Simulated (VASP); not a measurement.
# TlBi (P6_3/mmc) in VASP: further runs

The runs below take TlBi through single point, with PBEsol.

All numbers are computed with VASP 6.6.1; they aren't measurements. Logs are shortened: lines on timing, memory, paths and dates and some standing lists are left out, and cuts for length are marked.

## Step 1: The cell of the first run

The structure is hexagonal, space group P6_3/mmc (No. 194). The conventional cell has a = 4.176 Å, b = 4.176 Å, c = 8.585 Å, α = 90.00°, β = 90.00°, γ = 120.00°. Within 4.3 Å of Tl (site symmetry -3m) lie 6 Bi at 3.23 Å and 8 Tl at 4.18 to 4.29 Å. Bi (site symmetry -6m2) has 6 Tl at 3.23 Å and 6 Bi at 4.18 Å within 4.2 Å.

## Step 2: Single point, PBEsol

INCAR

```
SYSTEM = TlBi
  PREC = Accurate
  ENCUT = 520
  EDIFF = 1E-6
  ISMEAR = 1
  SIGMA = 0.001
  LREAL = .FALSE.
  LASPH = .TRUE.
  NELM = 100
  ALGO = Normal
  ISIF = 2
  LWAVE = .FALSE.
  LCHARG = .FALSE.
  GGA = PS
  NBANDS = 36
```

KPOINTS

```
Automatic mesh
0
G
  6 6 2
  0 0 0
```

POSCAR

```
TlBi
1.0
    4.1756547681      0.0000000000      0.0000000000
   -2.0878273840      3.6162231066      0.0000000000
    0.0000000000      0.0000000000      8.5852252948
Tl Bi
2 2
Direct
    0.0000000000      0.0000000000      0.0000000000
    0.0000000000      0.0000000000      0.5000000000
    0.3333333333      0.6666666667      0.2500000000
    0.6666666667      0.3333333333      0.7500000000
```

Potentials or basis: VASP PAW PBE potentials, release 64 (Tl_d, Bi_d).

Launch:

```
> cat potpaw_PBE.64/Tl_d/POTCAR potpaw_PBE.64/Bi_d/POTCAR > POTCAR
> mpirun -np 1 vasp_std > vasp.out
```

OUTCAR:

```text
SYSTEM = TlBi
   PREC = Accurate
   ENCUT = 520
   EDIFF = 1E-6
   ISMEAR = 1
   LREAL = .FALSE.
   LASPH = .TRUE.
   NELM = 100
   ISIF = 2
   GGA = PS

 ion  position               nearest neighbor table
   1  0.000  0.000  0.000-   3 3.23   4 3.23   3 3.23   4 3.23   4 3.23   3 3.23
   2  0.000  0.000  0.500-   3 3.23   4 3.23   3 3.23   4 3.23   4 3.23   3 3.23
   3  0.333  0.667  0.250-   1 3.23   2 3.23   1 3.23   2 3.23   1 3.23   2 3.23
   4  0.667  0.333  0.750-   1 3.23   2 3.23   1 3.23   2 3.23   1 3.23   2 3.23

  LATTYP: Found a hexagonal cell.
 ALAT       =     4.1756547681
 C/A-ratio  =     2.0560189411

  Lattice vectors:

 A1 = (   4.1756547681,   0.0000000000,   0.0000000000)
 A2 = (  -2.0878273840,   3.6162231066,   0.0000000000)
 A3 = (   0.0000000000,   0.0000000000,   8.5852252948)

Analysis of symmetry for initial positions (statically):
=====================================================================
 Subroutine PRICEL returns:
 Original cell was already a primitive cell.

 Routine SETGRP: Setting up the symmetry group for a
 hexagonal supercell.

 Subroutine GETGRP returns: Found 24 space group operations
 (whereof 12 operations were pure point group operations)
 out of a pool of 24 trial point group operations.

The static configuration has the point symmetry D_3d.
 The point group associated with its full space group is D_6h.

Analysis of symmetry for dynamics (positions and initial velocities):
=====================================================================
 Subroutine PRICEL returns:
 Original cell was already a primitive cell.

 Routine SETGRP: Setting up the symmetry group for a
 hexagonal supercell.

 Subroutine GETGRP returns: Found 24 space group operations
 (whereof 12 operations were pure point group operations)
 out of a pool of 24 trial point group operations.

The dynamic configuration has the point symmetry D_3d.
 The point group associated with its full space group is D_6h.

 Subroutine INISYM returns: Found 24 space group operations
 (whereof 12 operations are pure point group operations),
 and found     1 'primitive' translations

----------------------------------------------------------------------------------------

                                     Primitive cell

  volume of cell :     129.6378

  direct lattice vectors                    reciprocal lattice vectors
     4.175654768  0.000000000  0.000000000     0.239483400  0.138265805  0.000000000
    -2.087827384  3.616223107  0.000000000     0.000000000  0.276531611  0.000000000
     0.000000000  0.000000000  8.585225295     0.000000000  0.000000000  0.116479180

  length of vectors
     4.175654768  4.175654768  8.585225295     0.276531611  0.276531611  0.116479180

  position of ions in fractional coordinates (direct lattice)
     0.000000000  0.000000000  0.000000000
     0.000000000  0.000000000  0.500000000
     0.333333333  0.666666667  0.250000000
     0.666666667  0.333333333  0.750000000

  ion indices of the primitive-cell ions
   primitive index   ion index
                 1           1
                 2           2
                 3           3
                 4           4

----------------------------------------------------------------------------------------

 KPOINTS: Automatic mesh

Automatic generation of k-mesh.
 Grid dimensions read from file:
 generate k-points for:    6    6    2

 Generating k-lattice:

  Cartesian coordinates                     Fractional coordinates (reciprocal lattice)
     0.039913900  0.023044301  0.000000000     0.166666667  0.000000000  0.000000000
     0.000000000  0.046088602  0.000000000     0.000000000  0.166666667  0.000000000
     0.000000000  0.000000000  0.058239590     0.000000000  0.000000000  0.500000000

  Length of vectors
     0.046088602  0.046088602  0.058239590

  Shift w.r.t. Gamma in fractional coordinates (k-lattice)
     0.000000000  0.000000000  0.000000000

 Subroutine IBZKPT returns following result:
 ===========================================

 Found     14 irreducible k-points:

 Following reciprocal coordinates:
            Coordinates               Weight
  0.000000  0.000000  0.000000      1.000000
  0.166667  0.000000  0.000000      6.000000
  0.333333 -0.000000  0.000000      6.000000
  0.500000 -0.000000  0.000000      3.000000
  0.166667  0.166667  0.000000      6.000000
  0.333333  0.166667  0.000000     12.000000
  0.333333  0.333333  0.000000      2.000000
  0.000000  0.000000  0.500000      1.000000
  0.166667  0.000000  0.500000      6.000000
  0.333333 -0.000000  0.500000      6.000000
  0.500000 -0.000000  0.500000      3.000000
  0.166667  0.166667  0.500000      6.000000
  0.333333  0.166667  0.500000     12.000000
  0.333333  0.333333  0.500000      2.000000
   k-points           NKPTS =     14   k-points in BZ     NKDIM =     14   number of bands    NBANDS=     36
   number of dos      NEDOS =    301   number of ions     NIONS =      4
   total plane-waves  NPLWV =  65536
   dimension x,y,z NGX =    32 NGY =   32 NGZ =   64
   dimension x,y,z NGXF=    64 NGYF=   64 NGZF=  128
   ions per type =               2   2
   NGX,Y,Z   is equivalent  to a cutoff of  12.74, 12.74, 12.39 a.u.
   NGXF,Y,Z  is equivalent  to a cutoff of  25.48, 25.48, 24.79 a.u.
 SYSTEM =  TlBi
   PREC   = accura    normal or accurate (medium, high low for compatibility)
   ISTART =      0    job   : 0-new  1-cont  2-samecut
   ICHARG =      2    charge: 1-file 2-atom 10-const
   ISPIN  =      1    spin polarized calculation?
   LNONCOLLINEAR =      F non collinear calculations
   LSORBIT =      F    spin-orbit coupling
   LASPH  =      T    aspherical Exc in radial PAW
   ENCUT  =  520.0 eV  38.22 Ry    6.18 a.u.   7.76  7.76 15.96*2*pi/ulx,y,z
   NELM   =    100;   NELMIN=  2; NELMDL= -5     # of ELM steps
   EDIFF  = 0.1E-05   stopping-criterion for ELM
   LREAL  =      F    real-space projection
   EDIFFG = 0.1E-04   stopping-criterion for IOM
   NSW    =      0    number of steps for IOM
   IBRION =     -1    ionic relax: 0-MD 1-quasi-New 2-CG
   NFREE  =      0    steps in history (QN), initial steepest desc. (CG)
   ISIF   =      2    stress and relaxation
   ISYM   =      2    0-nonsym 1-usesym 2-fastsym
   POTIM  = 0.5000    time-step for ionic-motion
   TEBEG  =    0.0;   TEEND  =   0.0 temperature during run
   PSTRESS=    0.0 pullay stress
   NELECT =      56.0000    total number of electrons
   NUPDOWN=      -1.0000    fix difference up-down
   EMIN   =  10.00;   EMAX   =-10.00  energy-range for DOS
   EFERMI =   0.00;   METHOD = LEGACY
   ISMEAR =     1;   SIGMA  =   0.00  broadening in eV -4-tet -1-fermi 0-gaus
   EFERMI_NEDOS =   21; number of points for ismear=-14 and -15
   IALGO  =     38    algorithm
   IMIX   =      4    mixing-type and parameters
     AMIX     =   0.40;   BMIX     =  1.00
     AMIX_MAG =   1.60;   BMIX_MAG =  1.00
  volume/ion in A,a.u.               =      32.41       218.71
  Fermi-wavevector in a.u.,A,eV,Ry     =   1.237543  2.338617 20.837499  1.531513
  Thomas-Fermi vector in A             =   2.372106
   LORBIT       =      0    0 simple, 1 ext, 2 COOP (PROOUT), +10 PAW based schemes
   GGA     = PS    functional components
   LHFCALC =     F    Hartree Fock is set to
   AEXX    =    0.0000 exact exchange contribution
   IVDW    =     0    specifies the selected vdW correction
   LEPSILON=     F    determine dielectric tensor
   LRPA    =     F    only Hartree local field effects (RPA)
 non-spin polarized calculation
 Methfessel and Paxton  Order N= 1 SIGMA  =   0.00
  energy-cutoff  :      520.00
  volume of cell :      129.64
 maximum number of plane-waves:      3524
 NGX is ok and might be reduce to    32
   NGX = 15   NGY = 15   NGZ = 31

 number of electron      56.0000012 magnetization

 Free energy of the ion-electron system (eV)
  ---------------------------------------------------
  ext. energy  EPLUGINS =         0.00000000
  ---------------------------------------------------
  free energy    TOTEN  =       -13.18229507 eV

  energy without entropy =      -13.18227103  energy(sigma->0) =      -13.18228706

 E-fermi :   5.9255     XC(G=0):  -9.9280

 val. band max:        5.9250415134   @ k =   0.3333  -0.0000   0.5000
 cond. band min:       6.0344822355   @ k =   0.3333  -0.0000   0.0000
 fundamental gap:      0.1094407221
 Fermi energy:         5.9254781402

 k-point     1 :       0.0000    0.0000    0.0000
  band No.  band energies     occupation
      1     -16.6674      2.00000
      2     -16.6674      2.00000
      3     -16.6662      2.00000
      4     -16.6662      2.00000
      5     -16.6382      2.00000
      6     -16.6382      2.00000
[... 28 lines left out ...]
     35      10.8422      0.00000
     36      11.4965      0.00000

 k-point     2 :       0.1667    0.0000    0.0000
  band No.  band energies     occupation
      1     -16.6674      2.00000
      2     -16.6669      2.00000
      3     -16.6613      2.00000
      4     -16.6603      2.00000
      5     -16.6398      2.00000
      6     -16.6386      2.00000
[... 28 lines left out ...]
     35      11.7222      0.00000
     36      12.0523      0.00000

 k-point     3 :       0.3333   -0.0000    0.0000
  band No.  band energies     occupation
      1     -16.6693      2.00000
      2     -16.6679      2.00000
      3     -16.6491      2.00000
      4     -16.6485      2.00000
      5     -16.6455      2.00000
      6     -16.6425      2.00000
[... 28 lines left out ...]
     35      12.0906      0.00000
     36      12.8188      0.00000
[... 352 lines left out ...]
 k-point    13 :       0.3333    0.1667    0.5000
  band No.  band energies     occupation
      1     -16.6643      2.00000
      2     -16.6643      2.00000
      3     -16.6474      2.00000
      4     -16.6474      2.00000
      5     -16.6453      2.00000
      6     -16.6453      2.00000
[... 28 lines left out ...]
     35      12.3645      0.00000
     36      12.3645      0.00000

 k-point    14 :       0.3333    0.3333    0.5000
  band No.  band energies     occupation
      1     -16.6553      2.00000
      2     -16.6553      2.00000
      3     -16.6525      2.00000
      4     -16.6525      2.00000
      5     -16.6437      2.00000
      6     -16.6437      2.00000
[... 28 lines left out ...]
     35      12.9569      0.00000
     36      12.9569      0.00000

------------------------ aborting loop because EDIFF is reached ----------------------------------------

  FORCE on cell =-STRESS in cart. coord.  units (eV):
  Direction    XX          YY          ZZ          XY          YZ          ZX
  --------------------------------------------------------------------------------------
  -------------------------------------------------------------------------------------
  Total       -0.5099943     -0.5099943     -2.7323055     -0.0000000      0.0000000     -0.0000000
  in kB       -6.3029585     -6.3029585    -33.7682328     -0.0000000      0.0000000     -0.0000000
  external PRESSURE =     -15.4580499 kB  Pullay stress =       0.0000000 kB

 VOLUME and BASIS-vectors are now :
 -----------------------------------------------------------------------------
  energy-cutoff  :      520.00
  volume of cell :      129.64
      direct lattice vectors                 reciprocal lattice vectors
     4.175654768  0.000000000  0.000000000     0.239483400  0.138265805  0.000000000
    -2.087827384  3.616223107  0.000000000     0.000000000  0.276531611  0.000000000
     0.000000000  0.000000000  8.585225295     0.000000000  0.000000000  0.116479180

 POSITION                                       TOTAL-FORCE (eV/Angst)
 -----------------------------------------------------------------------------------
      0.00000      0.00000      0.00000        -0.000000      0.000000      0.000000
      0.00000      0.00000      4.29261        -0.000000      0.000000      0.000000
     -0.00000      2.41082      2.14631         0.000000      0.000000     -0.000000
      2.08783      1.20541      6.43892        -0.000000      0.000000      0.000000
 -----------------------------------------------------------------------------------
    total drift:                                0.000000      0.000000      0.000000

  FREE ENERGIE OF THE ION-ELECTRON SYSTEM (eV)
  ---------------------------------------------------
  free  energy   TOTEN  =       -13.1822950725 eV

  energy  without entropy=      -13.1822710322  energy(sigma->0) =      -13.18228706
```

It took 90 s on 1 thread of Intel Xeon 8259CL, shared host; peak memory 0.27 GiB.

What came out:

| Item | Value |
| --- | --- |
| Free energy | -13.1823 eV |
| Pressure | -1.5 GPa |
| Band gap on the k mesh | zero (bands 28 and 29 overlap by 3.52 eV) |

Levels at points of the mesh, in eV from the Fermi level:
```tsv
k point	band 26	band 27	band 28	band 29	band 30	band 31
(0.00, 0.00, 0.00)	0.96	0.96	1.59	1.59	2.60	3.74
(0.50, 0.00, 0.00)	-3.02	-0.93	0.45	0.81	0.90	1.40
(0.00, 0.00, 0.50)	0.78	1.26	1.26	1.26	1.26	4.64
(0.50, 0.00, 0.50)	-1.93	-1.61	-1.61	-0.30	-0.30	3.45
```

Caveat: the k points lie up to 0.37 Å⁻¹ apart, too coarse for converged energies and pressures of a metal; the PAW data sets were made with another functional, which shifts forces and pressure a little; spin-orbit coupling is left out, which moves the levels of the heavy elements.

## Step 3: Single point, PBEsol

INCAR

```
PREC = Accurate ; ENCUT = 520
EDIFF = 1E-6 ; ISMEAR = 1
SIGMA = 0.001 ; LREAL = False
LASPH = True ; NELM = 60
ALGO = Normal ; ISIF = 2
LWAVE = False ; LCHARG = True
GGA = PS ; LELF = True
LVHAR = True ; NBANDS = 36
```

KPOINTS

```
regular mesh
0
Gamma
  6 6 2
```

POSCAR is that of step 2.

Potentials or basis: VASP PAW PBE potentials, release 64 (Tl_d, Bi_d).

Launch:

```
> cat potpaw_PBE.64/Tl_d/POTCAR potpaw_PBE.64/Bi_d/POTCAR > POTCAR
> mpirun -np 1 vasp_std > vasp.out
```

Run time: 76 s. Hardware: 1 thread of Intel Xeon 8259CL, shared host; peak memory 0.27 GiB.

It converged, with:

```yaml
Free_energy: -13.1823 eV
Pressure: -1.5 GPa
Band_gap_on_the_k_mesh: zero (bands 28 and 29 overlap by 3.52 eV)
```

Stress tensor (GPa, compression positive):
```
-0.63  0.00  0.00
 0.00 -0.63  0.00
 0.00  0.00 -3.38
```

Levels at points of the mesh, in eV from the Fermi level:
```
           k point  band 26  band 27  band 28  band 29  band 30  band 31
(0.00, 0.00, 0.00)     0.96     0.96     1.59     1.59     2.60     3.74
(0.50, 0.00, 0.00)    -3.02    -0.93     0.45     0.81     0.90     1.40
(0.00, 0.00, 0.50)     0.78     1.26     1.26     1.26     1.26     4.64
(0.50, 0.00, 0.50)    -1.93    -1.61    -1.61    -0.30    -0.30     3.45
```

Caveat: the k points lie up to 0.37 Å⁻¹ apart, too coarse for converged energies and pressures of a metal; the PAW data sets were made with another functional, which shifts forces and pressure a little; spin-orbit coupling is left out, which moves the levels of the heavy elements.

## Step 4: Single point, PBEsol, collinear spin, zero start

INCAR

```
SYSTEM = TlBi
PREC = Accurate
ENCUT = 520
EDIFF = 1E-6
ISMEAR = -1
SIGMA = 0.02
LREAL = .FALSE.
LASPH = .TRUE.
NELM = 150
ALGO = Normal
ISIF = 2
LWAVE = .FALSE.
LCHARG = .FALSE.
ISPIN = 2
MAGMOM = 0 0 0 0
LORBIT = 11
GGA = PS
NBANDS = 40
```

KPOINTS

```
regular mesh
0
G
  6 6 2
  0 0 0
```

POSCAR is that of step 3.

Launch:

```
> cat potpaw_PBE.64/Tl_d/POTCAR potpaw_PBE.64/Bi_d/POTCAR > POTCAR
> mpirun -np 1 vasp_std > vasp.out
```

It took 2.7 min on 1 thread of Intel Xeon 8259CL, shared host; peak memory 0.35 GiB.

The run converged. Its results:

| Item | Value |
| --- | --- |
| Free energy | -13.1854 eV |
| Pressure | -1.6 GPa |
| Band gap on the k mesh | zero (filled and empty bands overlap) |
| Net moment | 0.00 μB per cell |
| Valence electrons inside the program's atomic spheres | Tl 11.21; Bi 12.75 |

Stress tensor (GPa, compression positive):
```
-0.66  0.00  0.00
 0.00 -0.66  0.00
 0.00  0.00 -3.34
```

Levels at points of the mesh, in eV from the Fermi level:
Spin up:
| k point | band 25 | band 26 | band 27 | band 28 | band 29 | band 30 | band 31 | band 32 |
| --- | --- | --- | --- | --- | --- | --- | --- | --- |
| (0.00, 0.00, 0.00) | -1.63 | 0.94 | 0.94 | 1.56 | 1.56 | 2.57 | 3.72 | 4.72 |
| (0.50, 0.00, 0.00) | -3.83 | -3.05 | -0.96 | 0.42 | 0.78 | 0.87 | 1.37 | 2.62 |
| (0.00, 0.00, 0.50) | 0.75 | 0.75 | 1.23 | 1.23 | 1.23 | 1.23 | 4.62 | 4.62 |
| (0.50, 0.00, 0.50) | -1.96 | -1.96 | -1.64 | -1.64 | -0.33 | -0.33 | 3.42 | 3.42 |
Spin down:
```tsv
k point	band 26	band 27	band 28	band 29	band 30	band 31
(0.00, 0.00, 0.00)	0.94	0.94	1.56	1.56	2.57	3.72
(0.50, 0.00, 0.00)	-3.05	-0.96	0.42	0.78	0.87	1.37
(0.00, 0.00, 0.50)	0.75	1.23	1.23	1.23	1.23	4.62
(0.50, 0.00, 0.50)	-1.96	-1.64	-1.64	-0.33	-0.33	3.42
```

Caveat: the k points lie up to 0.37 Å⁻¹ apart, too coarse for converged energies and pressures of a metal; the PAW data sets were made with another functional, which shifts forces and pressure a little; spin-orbit coupling is left out, which moves the levels of the heavy elements.
